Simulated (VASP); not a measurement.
Write the native input for VASP 6.6.1 that does the following.

| Property | Result |
| --- | --- |
| Task | single point |
| Functional | PBE |
| Potentials or basis | VASP PAW PBE potentials, release 64 (Ra_sv, I) |
| Cutoff | 520 eV |
| k mesh | 8 × 8 × 8 |
| Occupations | gaussian, width 0.05 eV |
| Spin | no spin polarisation |
| Dipole correction | no |
| Further INCAR settings | ALGO = Normal; EDIFF = 1e-06; NBANDS = 19 |

The structure of RaI2 lies in POSCAR:

```
RaI2
1.0
    0.0000000000      4.5275917511      4.5275917511
    4.5275917511      0.0000000000      4.5275917511
    4.5275917511      4.5275917511      0.0000000000
Ra I
1 2
Direct
    0.0000000000      0.0000000000      0.0000000000
    0.2500000000      0.2500000000      0.2500000000
    0.7500000000      0.7500000000      0.7500000000
```

The cell comes from a database or a generator and needn't be the stable form of this composition.

The input as run:

INCAR

```
SYSTEM = RaI2
ALGO = Normal ; EDIFF = 1E-6
ENCUT = 520 ; GGA = PE
ISIF = 2 ; ISMEAR = 0
LASPH = .True. ; LCHARG = .False.
LREAL = .False. ; LWAVE = .False.
NBANDS = 19 ; NELM = 100
PREC = Accurate ; SIGMA = 0.05
```

KPOINTS

```
k-points
0
Gamma
  8 8 8
  0 0 0
```

Potentials or basis: VASP PAW PBE potentials, release 64 (Ra_sv, I).

Run with:

```bash
$ cat potpaw_PBE.64/Ra_sv/POTCAR potpaw_PBE.64/I/POTCAR > POTCAR
$ mpirun -np 1 vasp_std > vasp.out
```

Results of the run:

```json
{
 "Pressure": "-2.1 GPa",
 "Band gap on the k mesh": "3.14 eV, indirect (least direct gap 3.33 eV)"
}
```

Caveat: spin-orbit coupling is left out, which moves the levels of the heavy elements.

It took 100 s on 1 thread of Intel(R) Xeon(R) Platinum 8488C (Sapphire Rapids), with other jobs on the host, peak memory 0.39 GiB.
